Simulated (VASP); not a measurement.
# ZrGeSe (P1) in VASP: a series of runs

The runs below take ZrGeSe through single point, molecular dynamics, with PBE.

Program: VASP 6.6.1. These are calculated values, not measurements. Logs are shortened: lines on timing, memory, paths and dates and some standing lists are left out, and cuts for length are marked.

## 1. The cell of the first run

The typed cell holds 6 atoms: a = 3.761 Å, b = 3.671 Å, c = 8.333 Å, α = 91.35°, β = 90.64°, γ = 90.35°.

## 2. Single point, PBE

INCAR reads:

```
PREC     = Accurate       # precision mode
ENCUT    = 520            # plane-wave cutoff, eV
EDIFF    = 1E-6           # SCF threshold, eV
ISMEAR   = -1             # smearing method
SIGMA    = 0.1            # smearing width, eV
LREAL    = F              # projectors in reciprocal space
LASPH    = T              # aspherical terms in the spheres
NELM     = 100            # most SCF steps
ALGO     = Normal         # electronic algorithm
ISIF     = 2              # what is computed and relaxed
LWAVE    = F              # write WAVECAR
LCHARG   = F              # write CHGCAR
GGA      = PE             # functional
NBANDS   = 41             # bands
```

KPOINTS reads:

```
Automatic mesh
0
Gamma
  4 4 2
```

POSCAR reads:

```
ZrGeSe
1.0
    3.7607170000     -0.0114350000     -0.0210400000
   -0.0114350000      3.6710770000     -0.0436520000
   -0.0469840000     -0.0974770000      8.3324280000
Ge Zr Se
2 2 2
Direct
    0.0610084031      0.9874928569      0.0276340408
    0.4733450289      0.4973979002      1.0006800650
    0.9285998654      0.4376674217      0.2414135231
    0.5438393232      0.9840342525      0.7047581380
    0.0440703814      0.3989406186      0.6358195710
    0.5583133333      0.9708142118      0.3391406316
```

Potentials or basis: VASP PAW PBE potentials, release 64 (Ge_d, Zr_sv, Se).

The run is started by

```
> cat potpaw_PBE.64/Ge_d/POTCAR potpaw_PBE.64/Zr_sv/POTCAR potpaw_PBE.64/Se/POTCAR > POTCAR
> mpirun -np 1 vasp_std > vasp.out
```

OUTCAR:

```text
PREC = Accurate
   ENCUT = 520
   EDIFF = 1E-6
   ISMEAR = -1
   LREAL = F
   LASPH = T
   NELM = 100
   ISIF = 2
   GGA = PE

 ion  position               nearest neighbor table
   1  0.061  0.987  0.028-   2 2.39   2 2.44   3 2.46   3 2.77   2 2.84   2 2.92   4 3.26   4 3.30

   2  0.473  0.497  0.001-   1 2.39   1 2.44   3 2.64   1 2.84   3 2.89   1 2.92   4 3.08   4 3.09

   3  0.929  0.438  0.241-   6 2.37   1 2.46   6 2.53   2 2.64   1 2.77   2 2.89   6 3.05   6 3.15
                             5 3.32
   4  0.544  0.984  0.705-   5 2.49   5 2.50   5 2.89   5 2.92   6 3.05   2 3.08   2 3.09   1 3.26
                             1 3.30
   5  0.044  0.399  0.636-   4 2.49   4 2.50   4 2.89   4 2.92   3 3.32
   6  0.558  0.971  0.339-   3 2.37   3 2.53   3 3.05   4 3.05   3 3.15

  LATTYP: Found a triclinic cell.
 ALAT       =     9.0265074817
 B/A-ratio  =     0.4067303256
 C/A-ratio  =     0.4166387994
 COS(alpha) =     0.0060884248
 COS(beta)  =     0.0128128992
 COS(gamma) =     0.3849727463

  Lattice vectors:

 A1 = (  -0.0584190000,   3.5736000000,   8.2887760000)
 A2 = (  -0.0114350000,   3.6710770000,  -0.0436520000)
 A3 = (  -3.7607170000,   0.0114350000,   0.0210400000)

Analysis of symmetry for initial positions (statically):
=====================================================================
 Subroutine PRICEL returns:
 Original cell was already a primitive cell.

 Routine SETGRP: Setting up the symmetry group for a
 triclinic supercell.

 Subroutine GETGRP returns: Found  1 space group operations
 (whereof  1 operations were pure point group operations)
 out of a pool of  2 trial point group operations.

The static configuration has the point symmetry C_1 .

Analysis of symmetry for dynamics (positions and initial velocities):
=====================================================================
 Subroutine PRICEL returns:
 Original cell was already a primitive cell.

 Routine SETGRP: Setting up the symmetry group for a
 triclinic supercell.

 Subroutine GETGRP returns: Found  1 space group operations
 (whereof  1 operations were pure point group operations)
 out of a pool of  2 trial point group operations.

The dynamic configuration has the point symmetry C_1 .

 Subroutine INISYM returns: Found  1 space group operations
 (whereof  1 operations are pure point group operations),
 and found     1 'primitive' translations

----------------------------------------------------------------------------------------

                                     Primitive cell

  volume of cell :     115.0157

  direct lattice vectors                    reciprocal lattice vectors
     3.760717000 -0.011435000 -0.021040000     0.265917758  0.000846252  0.001509328
    -0.011435000  3.671077000 -0.043652000     0.000846251  0.272440216  0.003191917
    -0.046984000 -0.097477000  8.332428000     0.000675895  0.001429399  0.120033571

  length of vectors
     3.760793240  3.671354327  8.333130602     0.265923388  0.272460228  0.120043985

  position of ions in fractional coordinates (direct lattice)
     0.061008403  0.987492857  0.027634041
     0.473345029  0.497397900  0.000680065
     0.928599865  0.437667422  0.241413523
     0.543839323  0.984034253  0.704758138
     0.044070381  0.398940619  0.635819571
     0.558313333  0.970814212  0.339140632

  ion indices of the primitive-cell ions
   primitive index   ion index
                 1           1
                 2           2
                 3           3
                 4           4
                 5           5
                 6           6

----------------------------------------------------------------------------------------

 KPOINTS: Automatic mesh

Automatic generation of k-mesh.
 Grid dimensions read from file:
 generate k-points for:    4    4    2

 Generating k-lattice:

  Cartesian coordinates                     Fractional coordinates (reciprocal lattice)
     0.066479440  0.000211563  0.000377332     0.250000000  0.000000000  0.000000000
     0.000211563  0.068110054  0.000797979    -0.000000000  0.250000000 -0.000000000
     0.000337948  0.000714700  0.060016786     0.000000000  0.000000000  0.500000000

  Length of vectors
     0.066480847  0.068115057  0.060021992

  Shift w.r.t. Gamma in fractional coordinates (k-lattice)
     0.000000000  0.000000000  0.000000000

 Subroutine IBZKPT returns following result:
 ===========================================

 Found     20 irreducible k-points:

 Following reciprocal coordinates:
            Coordinates               Weight
  0.000000  0.000000  0.000000      1.000000
  0.250000  0.000000  0.000000      2.000000
  0.500000  0.000000  0.000000      1.000000
  0.000000  0.250000  0.000000      2.000000
  0.250000  0.250000  0.000000      2.000000
  0.500000  0.250000  0.000000      2.000000
[... 12 lines left out ...]
  0.250000  0.500000  0.500000      2.000000
  0.500000  0.500000  0.500000      1.000000
   k-points           NKPTS =     20   k-points in BZ     NKDIM =     20   number of bands    NBANDS=     41
   number of dos      NEDOS =    301   number of ions     NIONS =      6
   total plane-waves  NPLWV =  50176
   dimension x,y,z NGX =    28 NGY =   28 NGZ =   64
   dimension x,y,z NGXF=    56 NGYF=   56 NGZF=  128
   ions per type =               2   2   2
   NGX,Y,Z   is equivalent  to a cutoff of  12.38, 12.68, 12.77 a.u.
   NGXF,Y,Z  is equivalent  to a cutoff of  24.75, 25.36, 25.54 a.u.
 SYSTEM =  unknown system
   PREC   = accura    normal or accurate (medium, high low for compatibility)
   ISTART =      0    job   : 0-new  1-cont  2-samecut
   ICHARG =      2    charge: 1-file 2-atom 10-const
   ISPIN  =      1    spin polarized calculation?
   LNONCOLLINEAR =      F non collinear calculations
   LSORBIT =      F    spin-orbit coupling
   LASPH  =      T    aspherical Exc in radial PAW
   ENCUT  =  520.0 eV  38.22 Ry    6.18 a.u.   6.99  6.83 15.49*2*pi/ulx,y,z
   NELM   =    100;   NELMIN=  2; NELMDL= -5     # of ELM steps
   EDIFF  = 0.1E-05   stopping-criterion for ELM
   LREAL  =      F    real-space projection
   EDIFFG = 0.1E-04   stopping-criterion for IOM
   NSW    =      0    number of steps for IOM
   IBRION =     -1    ionic relax: 0-MD 1-quasi-New 2-CG
   NFREE  =      0    steps in history (QN), initial steepest desc. (CG)
   ISIF   =      2    stress and relaxation
   ISYM   =      2    0-nonsym 1-usesym 2-fastsym
   POTIM  = 0.5000    time-step for ionic-motion
   TEBEG  =    0.0;   TEEND  =   0.0 temperature during run
   PSTRESS=    0.0 pullay stress
   NELECT =      64.0000    total number of electrons
   NUPDOWN=      -1.0000    fix difference up-down
   EMIN   =  10.00;   EMAX   =-10.00  energy-range for DOS
   EFERMI =   0.00;   METHOD = LEGACY
   ISMEAR =    -1;   SIGMA  =   0.10  broadening in eV -4-tet -1-fermi 0-gaus
   EFERMI_NEDOS =   21; number of points for ismear=-14 and -15
   IALGO  =     38    algorithm
   IMIX   =      4    mixing-type and parameters
     AMIX     =   0.40;   BMIX     =  1.00
     AMIX_MAG =   1.60;   BMIX_MAG =  1.00
  volume/ion in A,a.u.               =      19.17       129.36
  Fermi-wavevector in a.u.,A,eV,Ry     =   1.346529  2.544571 24.669273  1.813140
  Thomas-Fermi vector in A             =   2.474354
   LORBIT       =      0    0 simple, 1 ext, 2 COOP (PROOUT), +10 PAW based schemes
   GGA     = PE    functional components
   LHFCALC =     F    Hartree Fock is set to
   AEXX    =    0.0000 exact exchange contribution
   IVDW    =     0    specifies the selected vdW correction
   LEPSILON=     F    determine dielectric tensor
   LRPA    =     F    only Hartree local field effects (RPA)
 non-spin polarized calculation
  energy-cutoff  :      520.00
  volume of cell :      115.02
 maximum number of plane-waves:      3114
   NGX = 13   NGY = 13   NGZ = 31

 number of electron      64.0000016 magnetization

 Free energy of the ion-electron system (eV)
  ---------------------------------------------------
  ext. energy  EPLUGINS =         0.00000000
  ---------------------------------------------------
  free energy    TOTEN  =       -36.08595807 eV

  energy without entropy =      -36.02669744  energy(sigma->0) =      -36.05632775

 E-fermi :   8.4686     XC(G=0): -11.1862

 val. band max:        8.4581491137   @ k =   0.5000  -0.0000   0.5000
 cond. band min:       8.5665385803   @ k =   0.0000   0.5000   0.5000
 fundamental gap:      0.1083894666
 Fermi energy:         8.4686101262

 k-point     1 :       0.0000    0.0000    0.0000
  band No.  band energies     occupation
      1     -41.4610      2.00000
      2     -40.7406      2.00000
      3     -19.5281      2.00000
      4     -19.4882      2.00000
      5     -19.4625      2.00000
      6     -19.0067      2.00000
[... 33 lines left out ...]
     40      11.1654      0.00000
     41      11.7181      0.00000

 k-point     2 :       0.2500    0.0000    0.0000
  band No.  band energies     occupation
      1     -41.4570      2.00000
      2     -40.7369      2.00000
      3     -19.6115      2.00000
      4     -19.4819      2.00000
      5     -19.4548      2.00000
      6     -19.0462      2.00000
[... 33 lines left out ...]
     40      11.7718      0.00000
     41      12.4022      0.00000

 k-point     3 :       0.5000    0.0000    0.0000
  band No.  band energies     occupation
      1     -41.4530      2.00000
      2     -40.7331      2.00000
      3     -19.6963      2.00000
      4     -19.4735      2.00000
      5     -19.4458      2.00000
      6     -19.1039      2.00000
[... 33 lines left out ...]
     40      11.8825      0.00000
     41      12.4118      0.00000

 k-point     4 :       0.0000    0.2500    0.0000
  band No.  band energies     occupation
      1     -41.4562      2.00000
      2     -40.7344      2.00000
      3     -19.5693      2.00000
      4     -19.5152      2.00000
      5     -19.4661      2.00000
      6     -19.0851      2.00000
[... 649 lines left out ...]
     40      11.7504      0.00000
     41      12.3318      0.00000

 k-point    19 :       0.2500    0.5000    0.5000
  band No.  band energies     occupation
      1     -41.4475      2.00000
      2     -40.7246      2.00000
      3     -19.6399      2.00000
      4     -19.5709      2.00000
      5     -19.4588      2.00000
      6     -19.1810      2.00000
[... 33 lines left out ...]
     40      12.2320      0.00000
     41      13.0246      0.00000

 k-point    20 :       0.5000    0.5000    0.5000
  band No.  band energies     occupation
      1     -41.4436      2.00000
      2     -40.7209      2.00000
      3     -19.6497      2.00000
      4     -19.6136      2.00000
      5     -19.4537      2.00000
      6     -19.1657      2.00000
[... 33 lines left out ...]
     40      11.4757      0.00000
     41      11.9696      0.00000

------------------------ aborting loop because EDIFF is reached ----------------------------------------

  FORCE on cell =-STRESS in cart. coord.  units (eV):
  Direction    XX          YY          ZZ          XY          YZ          ZX
  --------------------------------------------------------------------------------------
  -------------------------------------------------------------------------------------
  Total       11.1132155     15.0796200      6.6196787      1.1277944      0.8535426     -0.7313424
  in kB      154.8078621    210.0601505     92.2125823     15.7102539     11.8899071    -10.1876500
  external PRESSURE =     152.3601983 kB  Pullay stress =       0.0000000 kB

 VOLUME and BASIS-vectors are now :
 -----------------------------------------------------------------------------
  energy-cutoff  :      520.00
  volume of cell :      115.02
      direct lattice vectors                 reciprocal lattice vectors
     3.760717000 -0.011435000 -0.021040000     0.265917758  0.000846252  0.001509328
    -0.011435000  3.671077000 -0.043652000     0.000846251  0.272440216  0.003191917
    -0.046984000 -0.097477000  8.332428000     0.000675895  0.001429399  0.120033571

 POSITION                                       TOTAL-FORCE (eV/Angst)
 -----------------------------------------------------------------------------------
      0.21685      3.62177      0.18587        -1.196893     -1.269219     -3.549017
      1.77440      1.82051     -0.02600         1.127414     -0.196553     -1.801766
      3.47585      1.57256      1.97292         4.230788      2.722112      1.491870
      2.00086      3.53755      5.81795        -0.189303     -2.312923      2.589172
      0.13130      1.40206      5.27958        -0.174996      2.659840     -1.586878
      2.07262      3.52449      2.77174        -3.797011     -1.603257      2.856619
 -----------------------------------------------------------------------------------
    total drift:                                0.000765      0.000166     -0.000668

  FREE ENERGIE OF THE ION-ELECTRON SYSTEM (eV)
  ---------------------------------------------------
  free  energy   TOTEN  =       -36.0859580726 eV

  energy  without entropy=      -36.0266974366  energy(sigma->0) =      -36.05632775
```

Run time: 48 s. Hardware: 1 thread of Intel Xeon 6975P-C (Granite Rapids), shared host; peak memory 0.25 GiB.

What came out:

```yaml
Free_energy: -36.0860 eV
Pressure: 15.2 GPa
Largest_force: 5.247 eV/Å
Band_gap_on_the_k_mesh: zero (bands 32 and 33 overlap by 0.12 eV)
```

Forces on the atoms (eV/Å):
```
Ge  -1.197 -1.269 -3.549
Ge   1.127 -0.197 -1.802
Zr   4.231  2.722  1.492
Zr  -0.189 -2.313  2.589
Se  -0.175  2.660 -1.587
Se  -3.797 -1.603  2.857
```

Caveat: the k points lie up to 0.43 Å⁻¹ apart; forces of over 1 eV/Å act on the atoms, so gaps and moduli don't describe the material at rest.

(Continued in part 2 of 2.)
